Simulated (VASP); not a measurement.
Level of theory: PBE GGA, VASP's PBE PAW potentials (set 64) (plane waves; VASP).

Input for VASP

**POSCAR**
```
MgO slab of MgO/Fe
1
    2.9769200000     0.0000000000     0.0000000000
    0.0000000000     2.9769200000     0.0000000000
    0.0000000000     0.0000000000    21.3150000000
O Mg
4 4
Direct
  0.5000000000   0.0000000000   0.3518650000
  0.5000000000   0.0000000000   0.5493780000
  0.0000000000   0.5000000000   0.4506220000
  0.0000000000   0.5000000000   0.6481350000
  0.0000000000   0.5000000000   0.3518650000
  0.5000000000   0.0000000000   0.4506220000
  0.0000000000   0.5000000000   0.5493780000
  0.5000000000   0.0000000000   0.6481350000
```

**INCAR**
```
SYSTEM=MgO slab of MgO/Fe
PREC=Normal; ENCUT=450; LREAL=Auto
LASPH=.True.; SYMPREC=1E-4
EDIFF=1E-5; NELM=100; NELMIN=4
ALGO=Normal
ISMEAR=0; SIGMA=0.05
GGA=PE
IBRION=2; NSW=70; ISIF=2
EDIFFG=-0.03
LWAVE=.True.; LCHARG=.False.
DIPOL=0.5 0.5 0.5
LDIPOL=.True.; IDIPOL=3
```

KPOINTS:
```
Automatic mesh
0
Gamma
8 8 1
0 0 0
```

POTCAR, in this order: O Mg (PBE.64 set). Program: vasp_std.

Output of the run:

### OSZICAR
```
       N       E                     dE             d eps       ncg     rms          rms(c)
DAV:   1     0.261399973871E+03    0.26140E+03   -0.12639E+04   630   0.110E+03
DAV:   2    -0.172193722486E+02   -0.27862E+03   -0.26579E+03   979   0.280E+02
DAV:   3    -0.538112931874E+02   -0.36592E+02   -0.36424E+02   765   0.114E+02
DAV:   4    -0.545535339044E+02   -0.74224E+00   -0.74137E+00   765   0.195E+01
DAV:   5    -0.545683704684E+02   -0.14837E-01   -0.14827E-01   740   0.252E+00    0.150E+01
DAV:   6    -0.471386005852E+02    0.74298E+01   -0.34226E+01   765   0.354E+01    0.486E+00
DAV:   7    -0.469655920695E+02    0.17301E+00   -0.10552E+00   760   0.589E+00    0.313E+00
DAV:   8    -0.467119868954E+02    0.25361E+00   -0.45477E-01   755   0.635E+00    0.636E-01
DAV:   9    -0.466836780662E+02    0.28309E-01   -0.17589E-01   765   0.252E+00    0.451E-01
DAV:  10    -0.466757118706E+02    0.79662E-02   -0.21098E-02   725   0.865E-01    0.227E-01
DAV:  11    -0.466741846856E+02    0.15272E-02   -0.46031E-03   818   0.634E-01    0.147E-01
DAV:  12    -0.466744394953E+02   -0.25481E-03   -0.50933E-03   725   0.530E-01    0.686E-02
DAV:  13    -0.466762307824E+02   -0.17913E-02   -0.77260E-04   660   0.195E-01    0.378E-02
DAV:  14    -0.466765725411E+02   -0.34176E-03   -0.26532E-04   808   0.144E-01    0.198E-02
DAV:  15    -0.466768336900E+02   -0.26115E-03   -0.27908E-04   660   0.105E-01    0.230E-02
DAV:  16    -0.466768924696E+02   -0.58780E-04   -0.14719E-04   739   0.992E-02    0.953E-03
DAV:  17    -0.466771119850E+02   -0.21952E-03   -0.59549E-05   680   0.463E-02    0.128E-02
DAV:  18    -0.466772922280E+02   -0.18024E-03   -0.83982E-05   732   0.583E-02    0.111E-02
DAV:  19    -0.466773682159E+02   -0.75988E-04   -0.85982E-06   472   0.228E-02    0.519E-03
DAV:  20    -0.466774007174E+02   -0.32501E-04   -0.56558E-06   438   0.148E-02    0.105E-03
DAV:  21    -0.466774072267E+02   -0.65094E-05   -0.11919E-06   440   0.612E-03
   1 F= -.46677407E+02 E0= -.46677407E+02  d E =-.466774E+02
       N       E                     dE             d eps       ncg     rms          rms(c)
DAV:   1    -0.466983116298E+02   -0.20911E-01   -0.87247E+00   640   0.221E+01    0.298E-01
DAV:   2    -0.467063013394E+02   -0.79897E-02   -0.12933E-01   690   0.247E+00    0.225E-01
DAV:   3    -0.467037903532E+02    0.25110E-02   -0.17630E-03   745   0.493E-01    0.154E-01
DAV:   4    -0.467005426049E+02    0.32477E-02   -0.84965E-03   780   0.987E-01    0.490E-02
DAV:   5    -0.467007034525E+02   -0.16085E-03   -0.17650E-03   740   0.286E-01    0.245E-02
DAV:   6    -0.467006816990E+02    0.21753E-04   -0.21979E-04   750   0.110E-01    0.168E-02
DAV:   7    -0.467007123322E+02   -0.30633E-04   -0.95795E-05   748   0.941E-02    0.951E-03
DAV:   8    -0.467008970121E+02   -0.18468E-03   -0.47871E-05   642   0.622E-02    0.696E-03
DAV:   9    -0.467010274218E+02   -0.13041E-03   -0.10870E-04   690   0.884E-02    0.135E-02
DAV:  10    -0.467010524675E+02   -0.25046E-04   -0.37983E-05   640   0.603E-02    0.303E-03
DAV:  11    -0.467010909208E+02   -0.38453E-04   -0.17071E-05   531   0.273E-02    0.246E-03
DAV:  12    -0.467011004016E+02   -0.94808E-05   -0.20634E-06   445   0.126E-02
   2 F= -.46701100E+02 E0= -.46701100E+02  d E =-.236932E-01
       N       E                     dE             d eps       ncg     rms          rms(c)
DAV:   1    -0.467013896329E+02   -0.29871E-03   -0.15399E-01   650   0.287E+00    0.379E-02
DAV:   2    -0.467015208874E+02   -0.13125E-03   -0.21583E-03   680   0.317E-01    0.273E-02
DAV:   3    -0.467014772590E+02    0.43628E-04   -0.28161E-05   649   0.611E-02    0.193E-02
DAV:   4    -0.467014158286E+02    0.61430E-04   -0.13312E-04   696   0.120E-01    0.536E-03
DAV:   5    -0.467014174109E+02   -0.15823E-05   -0.34103E-05   737   0.397E-02
   3 F= -.46701417E+02 E0= -.46701417E+02  d E =-.240102E-01
       N       E                     dE             d eps       ncg     rms          rms(c)
DAV:   1    -0.467038026168E+02   -0.23868E-02   -0.62445E-01   700   0.614E+00    0.952E-02
DAV:   2    -0.467046044393E+02   -0.80182E-03   -0.11092E-02   756   0.783E-01    0.633E-02
DAV:   3    -0.467045207492E+02    0.83690E-04   -0.21230E-04   723   0.115E-01    0.456E-02
DAV:   4    -0.467044616104E+02    0.59139E-04   -0.39690E-04   680   0.149E-01    0.208E-02
DAV:   5    -0.467044589862E+02    0.26242E-05   -0.42428E-05   695   0.563E-02
   4 F= -.46704459E+02 E0= -.46704459E+02  d E =-.304158E-02
       N       E                     dE             d eps       ncg     rms          rms(c)
DAV:   1    -0.467046894379E+02   -0.22783E-03   -0.28496E-01   695   0.415E+00    0.664E-02
DAV:   2    -0.467050750035E+02   -0.38557E-03   -0.52985E-03   756   0.542E-01    0.445E-02
DAV:   3    -0.467050369713E+02    0.38032E-04   -0.10096E-04   740   0.800E-02    0.321E-02
DAV:   4    -0.467050106177E+02    0.26354E-04   -0.23559E-04   740   0.112E-01    0.175E-02
DAV:   5    -0.467050078523E+02    0.27654E-05   -0.19288E-05   595   0.402E-02
   5 F= -.46705008E+02 E0= -.46705008E+02  d E =-.359044E-02
       N       E                     dE             d eps       ncg     rms          rms(c)
DAV:   1    -0.467061794885E+02   -0.11689E-02   -0.69929E-01   630   0.648E+00    0.119E-01
DAV:   2    -0.467075263428E+02   -0.13469E-02   -0.14819E-02   725   0.860E-01    0.677E-02
DAV:   3    -0.467074188667E+02    0.10748E-03   -0.15357E-04   740   0.139E-01    0.440E-02
DAV:   4    -0.467073681536E+02    0.50713E-04   -0.65580E-04   675   0.263E-01    0.244E-02
DAV:   5    -0.467073713809E+02   -0.32274E-05   -0.13937E-04   690   0.916E-02    0.251E-02
DAV:   6    -0.467073692204E+02    0.21606E-05   -0.41016E-06   490   0.147E-02
   6 F= -.46707369E+02 E0= -.46707369E+02  d E =-.236137E-02
       N       E                     dE             d eps       ncg     rms          rms(c)
DAV:   1    -0.467008930702E+02    0.64783E-02   -0.54615E+00   630   0.181E+01    0.326E-01
DAV:   2    -0.467115392399E+02   -0.10646E-01   -0.11680E-01   680   0.240E+00    0.196E-01
DAV:   3    -0.467106711170E+02    0.86812E-03   -0.12864E-03   750   0.389E-01    0.127E-01
DAV:   4    -0.467102254073E+02    0.44571E-03   -0.48595E-03   683   0.716E-01    0.631E-02
DAV:   5    -0.467102237600E+02    0.16473E-05   -0.99961E-04   680   0.261E-01    0.484E-02
DAV:   6    -0.467102139998E+02    0.97602E-05   -0.32137E-04   718   0.117E-01    0.208E-02
DAV:   7    -0.467102254917E+02   -0.11492E-04   -0.17274E-04   770   0.109E-01    0.225E-02
DAV:   8    -0.467102259704E+02   -0.47873E-06   -0.22142E-04   850   0.140E-01    0.222E-02
DAV:   9    -0.467102220967E+02    0.38737E-05   -0.41063E-05   636   0.546E-02
   7 F= -.46710222E+02 E0= -.46710222E+02  d E =-.521424E-02
```

File OUTCAR:
```
------------------------ aborting loop because EDIFF is reached ----------------------------------------
  FORCE on cell =-STRESS in cart. coord.  units (eV):
  Direction    XX          YY          ZZ          XY          YZ          ZX
  --------------------------------------------------------------------------------------
  Total       -2.7749998     -2.7749998     -0.3907843      0.0000000      0.0000000      0.0000000
  in kB      -23.5371499    -23.5371499     -3.3145767      0.0000000      0.0000000      0.0000000
  external PRESSURE =     -16.7962922 kB  Pullay stress =       0.0000000 kB
  volume of cell :      188.89
      direct lattice vectors                 reciprocal lattice vectors
     2.976920000  0.000000000  0.000000000     0.335917660  0.000000000  0.000000000
     0.000000000  2.976920000  0.000000000     0.000000000  0.335917660  0.000000000
     0.000000000  0.000000000 21.315000000     0.000000000  0.000000000  0.046915318
 POSITION                                       TOTAL-FORCE (eV/Angst)
 -----------------------------------------------------------------------------------
      1.48846      0.00000      7.43362        -0.000000      0.000000     -0.023033
      1.48846      0.00000     11.71940        -0.000000      0.000000     -0.007431
      0.00000      1.48846      9.59560        -0.000000      0.000000      0.007431
      0.00000      1.48846     13.88138        -0.000000      0.000000      0.023033
      0.00000      1.48846      7.48151        -0.000000      0.000000      0.002934
      1.48846      0.00000      9.58491         0.000000      0.000000      0.022821
      0.00000      1.48846     11.73009        -0.000000      0.000000     -0.022821
      1.48846      0.00000     13.83349         0.000000     -0.000000     -0.002934
 -----------------------------------------------------------------------------------
    total drift:                                0.000000      0.000000     -0.000000
  FREE ENERGIE OF THE ION-ELECTRON SYSTEM (eV)
  ---------------------------------------------------
  free  energy   TOTEN  =       -46.7102220967 eV

  energy  without entropy=      -46.7102220967  energy(sigma->0) =      -46.71022210

 reached required accuracy - stopping structural energy minimisation
```
(Selected blocks of OUTCAR.)

File CONTCAR:
```
MgO slab of MgO/Fe
   1.00000000000000
     2.9769199999999998    0.0000000000000000    0.0000000000000000
     0.0000000000000000    2.9769199999999998    0.0000000000000000
     0.0000000000000000    0.0000000000000000   21.3150000000000013
  O               Mg
     4     4
Direct
     0.5000000000000000    0.0000000000000000    0.3487504334297861
     0.5000000000000000    0.0000000000000000    0.5498192428832224
     0.0000000000000000    0.5000000000000000    0.4501807571167777
     0.0000000000000000    0.5000000000000000    0.6512495665702140
     0.0000000000000000    0.5000000000000000    0.3509973539589855
     0.5000000000000000    0.0000000000000000    0.4496791803204662
     0.0000000000000000    0.5000000000000000    0.5503208196795338
     0.5000000000000000    0.0000000000000000    0.6490026460410145
```

File OUTCAR:
```
 val. band max:       -1.8967618839   @ k =   0.0000   0.0000   0.0000

 cond. band min:       1.6784245521   @ k =   0.0000   0.0000   0.0000


 Fermi energy:        -1.6090101433

 k-point     1 :       0.0000    0.0000    0.0000
  band No.  band energies     occupation
      1     -18.8775      2.00000
      2     -18.3234      2.00000
      3     -17.7469      2.00000
      4     -17.5547      2.00000
      5      -5.5636      2.00000
      6      -4.5293      2.00000
      7      -3.3439      2.00000
      8      -3.0114      2.00000
      9      -3.0114      2.00000
     10      -2.5566      2.00000
     11      -2.5566      2.00000
     12      -2.3919      2.00000
     13      -2.0902      2.00000
     14      -2.0902      2.00000
     15      -1.8968      2.00000
     16      -1.8968      2.00000
     17       1.6784      0.00000
     18       1.9924      0.00000
     19       3.1251      0.00000
     20       4.0101      0.00000
     21       4.1156      0.00000

 k-point     2 :       0.1250    0.0000    0.0000
  band No.  band energies     occupation
      1     -18.7758      2.00000
      2     -18.2430      2.00000
      3     -17.6875      2.00000
      4     -17.5215      2.00000
      5      -5.4768      2.00000
      6      -4.6302      2.00000
      7      -3.6966      2.00000
      8      -3.3665      2.00000
      9      -2.9689      2.00000
     10      -2.8669      2.00000
     11      -2.6518      2.00000
     12      -2.5361      2.00000
     13      -2.4159      2.00000
     14      -2.0911      2.00000
     15      -2.0446      2.00000
     16      -1.9233      2.00000
     17       2.1051      0.00000
     18       2.2658      0.00000
     19       3.4510      0.00000
     20       4.3145      0.00000
     21       4.4371      0.00000

 k-point     3 :       0.2500    0.0000    0.0000
  band No.  band energies     occupation
      1     -18.5028      2.00000
      2     -18.0423      2.00000
      3     -17.5444      2.00000
...
```

At this cut-off the stress carries a Pulay error, which pulls relaxed volumes low.

The cell is a thin slab with vacuum, built from MgO (rock salt).
